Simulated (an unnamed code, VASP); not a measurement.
# Cross-check of SrAl3 between VASP and the unnamed code

Wanted: the spread between two codes on one cell, functional and k mesh. The cell is generated by rule, not measured, and may not be a known phase. The cell is taken from a series of runs on this material, whose earlier steps may have relaxed, scaled, displaced or heated it; both programs get it as it stands.

Calculated with the unnamed code; plane waves, with VASP 6.6.1 beside it; LDA.

The structure was built from a prototype and need not be the compound's stable phase.

## 1. Starting point

The structure is cubic, space group Pm-3m (No. 221). Conventional cell: a = 4.647 Å, b = 4.647 Å, c = 4.647 Å, α = 90.00°, β = 90.00°, γ = 90.00°. Nearest to Sr lie 12 Al at 3.29 Å. Nearest to Al lie 4 Sr at 3.29 Å and 8 Al at 3.29 Å. Farther neighbours are not listed.

As a file:

```cif
data_structure
_symmetry_space_group_name_H-M 'P 1'
_symmetry_Int_Tables_number 1
_cell_length_a 4.6465
_cell_length_b 4.6465
_cell_length_c 4.6465
_cell_angle_alpha 90.000
_cell_angle_beta 90.000
_cell_angle_gamma 90.000
_cell_volume 100.32
loop_
_atom_site_label
_atom_site_type_symbol
_atom_site_fract_x
_atom_site_fract_y
_atom_site_fract_z
_atom_site_occupancy
Sr1 Sr 0.00000 0.00000 0.00000 1
Al2 Al 0.00000 0.50000 0.50000 1
Al3 Al 0.50000 0.00000 0.50000 1
Al4 Al 0.50000 0.50000 0.00000 1
```

## 2. VASP: relaxation of cell and atoms, LDA

The relaxed volume is the usual yardstick between codes: in a stiff, nearly cubic crystal its relative difference is about their pressure difference at one cell divided by the bulk modulus.

Lines of VASP's logs that name or quote its potential files are left out.

INCAR reads:

```
SYSTEM = SrAl3
  PREC = Accurate
  ENCUT = 600
  EDIFF = 1E-6
  ISMEAR = 0
  SIGMA = 0.1
  LREAL = .False.
  LASPH = .True.
  NELM = 80
  ALGO = Fast
  ISIF = 3
  LWAVE = .False.
  LCHARG = .False.
  IBRION = 2
  NSW = 100
  EDIFFG = -0.003
```

POSCAR reads:

```
SrAl3
1.0
    4.6465345900      0.0000000000      0.0000000000
    0.0000000000      4.6465345900      0.0000000000
    0.0000000000      0.0000000000      4.6465345900
Sr Al
1 3
Direct
    0.0000000000      0.0000000000      0.0000000000
    0.0000000000      0.5000000000      0.5000000000
    0.5000000000      0.0000000000      0.5000000000
    0.5000000000      0.5000000000      0.0000000000
```

KPOINTS reads:

```
Automatic mesh
0
Gamma
  8 8 8
  0 0 0
```

Potentials, in the order of the species: Sr_sv and Al (LDA family, release 64).

Command:

```
mpirun -np 1 vasp_std > vasp.out
```

Numbers of over 12 decimals in the logs are rounded to 6 here.

The program printed:

```text
[banner, memory and clock lines left out]
POSCAR found type information on POSCAR SrAl
 POSCAR found :  2 types and       4 ions
 LDA part: xc-table for (Slater(with rela. corr.)+CA(PZ))
 , standard interpolation
 POSCAR, INCAR and KPOINTS ok, starting setup
 FFT: planning ... GRIDC
 FFT: planning ... GRID_SOFT
 FFT: planning ... GRID
 WAVECAR not read
 entering main loop
N       E                     dE             d eps       ncg     rms          rms(c)
DAV:   1     0.645424596940E+02    0.64542E+02   -0.81689E+03   910   0.134E+03
DAV:   2    -0.999000030863E+01   -0.74532E+02   -0.72643E+02  1111   0.207E+02
DAV:   3    -0.143278799359E+02   -0.43379E+01   -0.42825E+01  1453   0.425E+01
DAV:   4    -0.144678419903E+02   -0.13996E+00   -0.13989E+00  1266   0.703E+00
DAV:   5    -0.144709438569E+02   -0.31019E-02   -0.31017E-02  1352   0.961E-01    0.237E+01
RMM:   6    -0.143211674244E+02    0.14978E+00   -0.18662E-01   970   0.246E+00    0.124E+01
RMM:   7    -0.142860686970E+02    0.35099E-01   -0.26982E-01  1080   0.291E+00    0.726E-01
RMM:   8    -0.142823315983E+02    0.37371E-02   -0.32296E-02   988   0.119E+00    0.432E-01
RMM:   9    -0.142827712882E+02   -0.43969E-03   -0.63916E-03  1098   0.458E-01    0.164E-01
RMM:  10    -0.142826959373E+02    0.75351E-04   -0.94038E-04  1089   0.173E-01    0.886E-02
RMM:  11    -0.142826506920E+02    0.45245E-04   -0.48468E-04  1058   0.112E-01    0.244E-02
RMM:  12    -0.142826588433E+02   -0.81513E-05   -0.10311E-04  1083   0.535E-02    0.148E-02
RMM:  13    -0.142826620000E+02   -0.31568E-05   -0.31865E-05  1063   0.239E-02    0.166E-02
RMM:  14    -0.142826633271E+02   -0.13270E-05   -0.10305E-05   851   0.140E-02    0.202E-02
RMM:  15    -0.142826629747E+02    0.35239E-06   -0.86265E-06   912   0.161E-02
   1 F= -.14282663E+02 E0= -.14277021E+02  d E =-.142827E+02
[...]
2 F= -.14658742E+02 E0= -.14654614E+02  d E =-.376079E+00
[...]
3 F= -.14669743E+02 E0= -.14665689E+02  d E =-.387080E+00
[...]
4 F= -.14669749E+02 E0= -.14665700E+02  d E =-.387086E+00
       N       E                     dE             d eps       ncg     rms          rms(c)
DAV:   1    -0.146699861907E+02   -0.23769E-03   -0.56893E-03  1155   0.643E-01    0.143E-01
RMM:   2    -0.146698420150E+02    0.14418E-03   -0.48593E-04   936   0.220E-01    0.913E-02
RMM:   3    -0.146698024256E+02    0.39589E-04   -0.10573E-04   961   0.830E-02    0.668E-02
RMM:   4    -0.146697922040E+02    0.10222E-04   -0.26907E-05   981   0.389E-02    0.221E-02
RMM:   5    -0.146697931373E+02   -0.93328E-06   -0.19897E-05   942   0.220E-02    0.566E-03
RMM:   6    -0.146697934227E+02   -0.28540E-06   -0.19277E-06   625   0.922E-03
   5 F= -.14669793E+02 E0= -.14665743E+02  d E =-.447542E-04
[... lines that VASP prints between these steps are left out, but for these:]
WARNING in EDDRMM: call to ZHEGV failed, returncode =   6  3      5
WARNING in EDDRMM: call to ZHEGV failed, returncode =   6  3      8
 ZBRENT: extrapolating
 ZBRENT: bracketing found
 ZBRENT: accuracy reached
 reached required accuracy - stopping structural energy minimisation
```

OUTCAR, selected parts (step 2):

```text
 ion  position               nearest neighbor table
   1  0.000  0.000  0.000-   2 3.29   3 3.29   4 3.29   2 3.29   3 3.29   2 3.29   4 3.29   2 3.29
                             3 3.29   4 3.29   3 3.29   4 3.29
   2  0.000  0.500  0.500-   1 3.29   3 3.29   4 3.29   1 3.29   4 3.29   1 3.29   3 3.29   1 3.29
                             3 3.29   4 3.29   4 3.29   3 3.29
   3  0.500  0.000  0.500-   1 3.29   2 3.29   4 3.29   1 3.29   4 3.29   2 3.29   4 3.29   4 3.29
                             1 3.29   2 3.29   1 3.29   2 3.29
   4  0.500  0.500  0.000-   1 3.29   2 3.29   3 3.29   2 3.29   3 3.29   1 3.29   3 3.29   3 3.29
                             1 3.29   2 3.29   2 3.29   1 3.29

----------------------------------------------------------------------------------------

  volume of cell :     100.3200

  direct lattice vectors                    reciprocal lattice vectors
     4.646534590  0.000000000  0.000000000     0.215214152  0.000000000  0.000000000
     0.000000000  4.646534590  0.000000000     0.000000000  0.215214152  0.000000000
     0.000000000  0.000000000  4.646534590     0.000000000  0.000000000  0.215214152

 Following reciprocal coordinates:
            Coordinates               Weight
  0.000000  0.000000  0.000000      1.000000
  0.125000  0.000000  0.000000      6.000000
  0.250000  0.000000  0.000000      6.000000
  0.375000  0.000000  0.000000      6.000000
  0.500000  0.000000  0.000000      3.000000
  0.125000  0.125000  0.000000     12.000000
  0.250000  0.125000  0.000000     24.000000
  0.375000  0.125000  0.000000     24.000000
  0.500000  0.125000  0.000000     12.000000
  0.250000  0.250000  0.000000     12.000000
  0.375000  0.250000  0.000000     24.000000
  0.500000  0.250000  0.000000     12.000000
  0.375000  0.375000  0.000000     12.000000
  0.500000  0.375000  0.000000     12.000000
[...]
7       1.5475      2.00000
      8       4.4640      2.00000
      9       4.5746      2.00000
     10       5.5182      0.00000
     11       6.3386      0.00000
     12       7.2309      0.00000
     13       8.8097      0.00000

 k-point    11 :       0.3750    0.2500    0.0000
  band No.  band energies     occupation
      1     -28.7545      2.00000
      2     -11.2334      2.00000
      3     -11.1594      2.00000
      4     -11.0633      2.00000
      5      -1.5655      2.00000
      6       0.4357      2.00000
      7       1.8758      2.00000
      8       4.0504      2.00000
      9       4.5729      2.00000
     10       5.8975      0.00000
     11       6.0687      0.00000
     12       7.6115      0.00000
     13       8.5925      0.00000

 k-point    12 :       0.5000    0.2500    0.0000
  band No.  band energies     occupation
      1     -28.7537      2.00000
      2     -11.2588      2.00000
      3     -11.1554      2.00000
      4     -11.0608      2.00000
      5      -1.0846      2.00000
      6      -0.2149      2.00000
      7       2.1002      2.00000
      8       3.7011      2.00000
      9       4.6041      2.00000
     10       6.0262      0.00000
     11       6.5638      0.00000
     12       6.9368      0.00000
     13       8.3065      0.00000

 k-point    13 :       0.3750    0.3750    0.0000
  band No.  band energies     occupation
      1     -28.7526      2.00000
      2     -11.2234      2.00000
      3     -11.2169      2.00000
      4     -11.0574      2.00000
      5      -1.1099      2.00000
      6       0.8088      2.00000
      7       1.0087      2.00000
      8       3.2206      2.00000
      9       4.9214      1.99983
     10       5.6953      0.00000
     11       6.4466      0.00000
     12       7.6318      0.00000
     13       8.1205      0.00000

 [... further k-points ...]

------------------------ aborting loop because EDIFF is reached ----------------------------------------

  FORCE on cell =-STRESS in cart. coord.  units (eV):
  Direction    XX          YY          ZZ          XY          YZ          ZX
  --------------------------------------------------------------------------------------
  augment    -0.23912    -0.23912    -0.23912    -0.00000     0.00000     0.00000
  -------------------------------------------------------------------------------------
  Total        0.0007097      0.0007097      0.0007097      0.0000000      0.0000000      0.0000000
  in kB        0.0135185      0.0135185      0.0135185      0.0000000      0.0000000      0.0000000
  external PRESSURE =       0.0135185 kB  Pullay stress =       0.0000000 kB

 VOLUME and BASIS-vectors are now :
 -----------------------------------------------------------------------------
  energy-cutoff  :      600.00
  volume of cell :       84.11
      direct lattice vectors                 reciprocal lattice vectors
     4.381446000  0.000000000 -0.000000000     0.228235153  0.000000000 -0.000000000
    -0.000000000  4.381446000 -0.000000000    -0.000000000  0.228235153  0.000000000
     0.000000000 -0.000000000  4.381446000     0.000000000  0.000000000  0.228235153

 POSITION                                       TOTAL-FORCE (eV/Angst)
 -----------------------------------------------------------------------------------
      4.38145      0.00000      4.38145         0.000000     -0.000000      0.000000
      0.00000      2.19072      2.19072        -0.000000      0.000000      0.000000
      2.19072      4.38145      2.19072        -0.000000      0.000000      0.000000
      2.19072      2.19072      4.38145        -0.000000      0.000000      0.000000
 -----------------------------------------------------------------------------------
    total drift:                                0.000000      0.000000     -0.000000

  FREE ENERGIE OF THE ION-ELECTRON SYSTEM (eV)
  ---------------------------------------------------
  free  energy   TOTEN  =       -14.6697934227 eV

  energy  without entropy=      -14.6616919013  energy(sigma->0) =      -14.66574266

 reached required accuracy - stopping structural energy minimisation

[... 11 further parts left out ...]
```

CONTCAR:

```
SrAl3
   1.00000000000000
     4.3814459996278998    0.0000000000000000   -0.0000000000000000
    -0.0000000000000000    4.3814459996278998   -0.0000000000000000
     0.0000000000000000   -0.0000000000000000    4.3814459996278998
  Sr              Al
     1     3
Direct
     1.0000000000000000    0.0000000000000000    1.0000000000000000
     0.0000000000000000    0.5000000000000000    0.5000000000000000
     0.5000000000000000    1.0000000000000000    0.5000000000000000
     0.5000000000000000    0.5000000000000000    1.0000000000000000
```

## 3. The unnamed code: relaxation of cell and atoms, LDA

Unnamed-code runs on norm-conserving files, of PseudoDojo where its log says so.

The same cell, functional (in two slightly different forms), mesh and smearing now go to the unnamed code, which takes its cutoff from its data sets.

input.yaml reads:

```yaml
crystal:
  lattice:
    - [4.64653459, 0.0, 0.0]
    - [0.0, 4.64653459, 0.0]
    - [0.0, 0.0, 4.64653459]
  atoms:
    - { symbol: Sr, position: [0.0, 0.0, 0.0] }
    - { symbol: Al, position: [0.0, 0.5, 0.5] }
    - { symbol: Al, position: [0.5, 0.0, 0.5] }
    - { symbol: Al, position: [0.5, 0.5, 0.0] }
kpoints:
  mp_grid: { grid: [8, 8, 8] }
hamiltonian:
  xc: lda
  pseudopotentials: { kind: nc, accuracy: standard }
scf:
  occupations: { method: gaussian, width: 0.1 }
output:
  forces: true
  stress: true
  eigenvalues: true
  write_density: true
  write_potential: true
  elf: true
  volumetric_format: npy
relax:
  adjacent_minimum: "off"
  f_tol: 0.003
  max_steps: 80
  cell: { stress_tol: 0.03 }
```

Command:

```
dft run input.yaml --threads 4 --pin off --max-ram 8192MiB --backend cpu --events-out ev --progress --plain --runs-dir out
```

The program printed:

```text
Engine: dft, aarch64-unknown-linux-gnu
Pseudopotentials: kind: nc
Pseudopotential: Sr, nc, valence charge 10, recommended cutoff 925.187132 eV (normal), Sr.nc.paw (PseudoDojo's, or run here from an input of PseudoDojo's; its table is named by hamiltonian.pseudopotentials.accuracy)
Pseudopotential: Al, nc, valence charge 3, recommended cutoff 598.650497 eV (normal), Al.nc.paw (PseudoDojo's, or run here from an input of PseudoDojo's; its table is named by hamiltonian.pseudopotentials.accuracy)
Functional definition: SPW92
  exchange = slater_x
  correlation = pw_c
Crystal: 4 atoms, lattice volume = 100.320 Å³
Basis set: ecut = 925.187132 eV, 6403 PW (Γ)
Bands: 14, of which v1, the nominal top of the filled ones, is band 10 counted from 1 (9 counted from 0)
Symmetry: 48 space group operations
Space group: Pm-3m (ITA 221), of the structure as read, at distance tolerance 4.6e-5 Å
k-points: 35 of 512
Non-local potential: Sr, projectors of the file, l = 0: 2, l = 1: 2, l = 2: 2
Non-local potential: Al, projectors of the file, l = 0: 2, l = 1: 2, l = 2: 2
Initial density: superposition of atomic densities (chi_scale 0.1, normalization cell, long waves kept (reshape's long-wave potential 0.00 eV rms))
Initial wavefunctions: pseudopotential atomic-orbital guess
Functional: x = slater, c = lda
SCF iter   1: F=—  HF=-1125.656631 eV  |F-HF|=—  |Δ(HF+E_count)|=         —  Δρ=2.08e-2  dr2=1.22e0  ethr=3.10e-3  ⟨swp⟩=7.4  Hψ=3773  notcnv=0
preconditioner: auto → Kerker (q_TF=auto, 2.068 Å⁻¹)  [metal: Δε(μ)=0.030 eV  Ē_g=4.984 eV  σ=0.100 eV  W_gap=0.17  n_scr=18 (ndim 8)  ℏωp=12.3 eV  f_vac=0.000  D(μ)=2.42/eV (n_scr^D=18)]
SCF iter   2: F=—  HF=-1125.399960 eV  |F-HF|=—  |Δ(HF+E_count)|=   2.57e-1  Δρ=1.25e-2  dr2=4.57e-1  ethr=3.10e-3  ⟨swp⟩=2.1  Hψ=815  notcnv=0  defer=2
SCF iter   3: F=—  HF=-1125.244150 eV  |F-HF|=—  |Δ(HF+E_count)|=   1.56e-1  Δρ=1.28e-3  dr2=1.23e-3  ethr=2.41e-3  ⟨swp⟩=3.0  Hψ=921  notcnv=0  defer=3
SCF iter   4: F=—  HF=-1125.244521 eV  |F-HF|=—  |Δ(HF+E_count)|=   3.71e-4  Δρ=2.88e-4  dr2=6.11e-5  ethr=6.47e-6  ⟨swp⟩=2.7  Hψ=933  notcnv=0  defer=3
SCF iter   5: F=—  HF=-1125.244587 eV  |F-HF|=—  |Δ(HF+E_count)|=   6.60e-5  Δρ=3.90e-5  dr2=1.78e-6  ethr=3.22e-7  ⟨swp⟩=2.1  Hψ=782  notcnv=0  defer=3
SCF iter   6: F=-1125.244587 eV  HF=-1125.244587 eV  |F-HF|=1.33e-8  |Δ(HF+E_count)|=   5.57e-8  Δρ=7.87e-6  dr2=3.93e-8  ethr=5.26e-10  ⟨swp⟩=13.8  Hψ=4931  notcnv=0
SCF 1 converged in 6 iterations: F = -1125.244587 eV  dr2 = 3.93e-8
relax step   1: F+E_penalty+E_count = -1125.24458711 eV  Δ(F+E_penalty+E_count) = +0.000e0 eV  max|allowed force component| = 6.656e-31 eV/Å  Δτ_max = 0.0000 Å  P = -6.448 GPa  Ω = 100.320 Å³  (6 SCF iters, dr2 threshold 1.00e-7 eV, accepted)
[...]
relax step   2: F+E_penalty+E_count = -1125.63047856 eV  Δ(F+E_penalty+E_count) = -3.859e-1 eV  max|allowed force component| = 2.856e-31 eV/Å  Δτ_max = 0.0000 Å  P = -1.544 GPa  Ω = 86.352 Å³  energy of the carried Pulay correction = +5.782e-4 eV  (5 SCF iters, dr2 threshold 4.00e-7 eV, accepted)
[...]
relax step   3: F+E_penalty+E_count = -1125.64067539 eV  Δ(F+E_penalty+E_count) = -1.020e-2 eV  max|allowed force component| = 2.979e-31 eV/Å  Δτ_max = 0.0000 Å  P = +0.744 GPa  Ω = 82.732 Å³  energy of the carried Pulay correction = +7.425e-4 eV  (5 SCF iters, dr2 threshold 4.00e-7 eV, accepted)
[...]
relax step   4: F+E_penalty+E_count = -1125.64311534 eV  Δ(F+E_penalty+E_count) = -2.440e-3 eV  max|allowed force component| = 1.294e-31 eV/Å  Δτ_max = 0.0000 Å  P = -0.036 GPa  Ω = 83.875 Å³  energy of the carried Pulay correction = +6.899e-4 eV  (4 SCF iters, dr2 threshold 4.00e-7 eV, accepted)
[...]
relax step   5: F+E_penalty+E_count = -1125.64312395 eV  Δ(F+E_penalty+E_count) = -8.602e-6 eV  max|allowed force component| = 1.422e-30 eV/Å  Δτ_max = 0.0000 Å  P = -0.001 GPa  Ω = 83.821 Å³  energy of the carried Pulay correction = +6.923e-4 eV  (3 SCF iters, dr2 threshold 3.25e-9 eV, accepted)
[...]
relax step   6: F+E_penalty+E_count = -1125.64252328 eV  Δ(F+E_penalty+E_count) = +6.007e-4 eV  max|allowed force component| = 2.161e-30 eV/Å  Δτ_max = 0.0000 Å  P = +0.001 GPa  Ω = 83.821 Å³  stress off target by 6.05e-4 GPa  SCF on the basis re-selected at this cell (its energy is not comparable with the rows above)  (5 SCF iters)
basis re-selected at this cell: Δ(F+E_penalty+E_count) = +6.007e-4 eV, ΔP = +0.001 GPa vs the last step (what re-selecting the basis moved, of the pressure what is left beyond the Pulay correction that the steps carried, after the strain that the cell walked since its last selection, with what the two solves' SCF thresholds leave and, on support functions, any second-order correction that the steps lacked; it is no measure of the basis error at this ecutwfc). The dense FFT grid was sized anew with the basis: this SCF ran on 45×45×45 points, the steps before it on 48×48×48, so part of this shift can come from that change (see relax.cell in the input reference). [rest of the remark cut]
SCF converged after 5 iterations
Free energy (F): -1125.642523 eV
Harris-Foulkes:  -1125.642523 eV  (|F-HF|=2.27e-13)
Internal energy: -1125.634498 eV  (E = F + TS)
E sigma→0 (E₀):  -1125.638510 eV
Entropy (-TS):   -0.008026 eV (-2.006 meV/atom)
Fermi energy:    7.455952 eV
--- Per-component energies (eV) ---
  E_band       = -58.566902
  E_kinetic    = 321.024098
  E_local      = -677.823885  (includes V_loc(G=0)·N_el)
  E_nonlocal   = 176.172456
  E_hartree    = 189.606566
  E_xc         = -317.559033
  E_vxc        = -257.152715  (∫ρ·V_xc dr)
  E_ewald      = -817.054700
  E_smearing   = -0.008026  (= −TS)
  E_closure    = 0.000000  (closes the sum)
  Σ components = -1125.642523   (vs F -1125.642523, Δ=0.00e0)
--- Forces (eV/Å), atoms counted from 1 ---
  atom   1  Sr     0.00000000    -0.00000000     0.00000000
  atom   2  Al    -0.00000000     0.00000000    -0.00000000
  atom   3  Al     0.00000000     0.00000000     0.00000000
  atom   4  Al     0.00000000    -0.00000000     0.00000000
  max |Σ_I F_I| component: 2.10e-30 eV/Å
--- Stress (GPa, compression-positive) ---
        0.000605      -0.000000      -0.000000
       -0.000000       0.000605       0.000000
       -0.000000       0.000000       0.000605
  P = ⅓ Tr σ = 0.0006 GPa (0.006 kbar)
--- Band table (eV; the first three rows and the last of 35) ---
  k-point 0: bands = [... 6 lower, 5.1923, 6.6097, 6.6097, 6.6097, 9.9718, 10.6726, 10.6726, 10.6726]
  k-point 1: bands = [... 6 lower, 5.3096, 6.5957, 6.5957, 7.0510, 10.1256, 10.1256, 10.4786, 10.7154]
  k-point 2: bands = [... 6 lower, 5.6598, 6.5492, 6.5492, 7.8645, 9.3339, 9.5702, 9.5702, 10.9743]
  k-point 34: bands = [... 6 lower, 3.1003, 4.0184, 6.1711, 6.1711, 6.1711, 10.3242, 13.2360, 13.2360]
--- Relaxed structure (5 steps of the walk, 5 accepted, 1 SCFs on fresh bases) ---
  F+E_penalty+E_count = -1125.64252328 eV   max|allowed force component| = 2.161e-30 eV/Å   (the final SCF, on the basis selected at the relaxed cell)
  cell:  # Å, volume = 83.8214 Å³
    - [4.376413, 0, 0]
    - [0, 4.376413, 0]
    - [0, 0, 4.376413]
  atoms:
    - { symbol: Sr, position: [0, 0, 0] }
    - { symbol: Al, position: [0, 0.500000, 0.500000] }
    - { symbol: Al, position: [0.500000, 0, 0.500000] }
    - { symbol: Al, position: [0.500000, 0.500000, 0] }
```

Elapsed: 11 s, on 4 threads of Arm Neoverse V2, shared host; peak memory 0.6 GiB.

## 4. Differences

Known differences besides the potentials themselves: the two LDA forms differ slightly; the cutoff is 925.187 eV in the unnamed code and 600 eV in VASP; VASP's log shows a relativistic correction to its local exchange, the unnamed code's none; the unnamed code adds a Pulay correction to the stress that steers its cell, VASP none. Total energies have different zeros and are not compared.

Compared:

```
                                         quantity  unnamed  VASP  difference
                                      volume (Å³)   83.82  84.11     -0.34 %
edge a after relaxation, in the typed setting (Å)   4.376  4.381     -0.11 %
```

## 5. Outcome

- difference in volume (relaxation of cell and atoms, LDA): -0.34 %

**Reading.** The difference in volume is -0.34 % (relaxation of cell and atoms, LDA), within the 1.2 % picked in this series as the mark of a large difference, as far as the stopping tolerances let one tell. How closely two codes agree says nothing of how well the functional describes the real material.

[Lines on the potential files, build, host, timing and source positions are cut from VASP's logs without a mark.]

[Logs are printed without paths, hosts, clocks, repeated set-up lines and the standing remarks that a program may print on its own settings, such as how far it seeks lower states.]

[Hosts, paths, dates, database ids (printed as entryN), source tags and the programs' standing remarks are cut or masked in the printed files.]

[VASP runs that did not converge can be left out without a line of their own.]
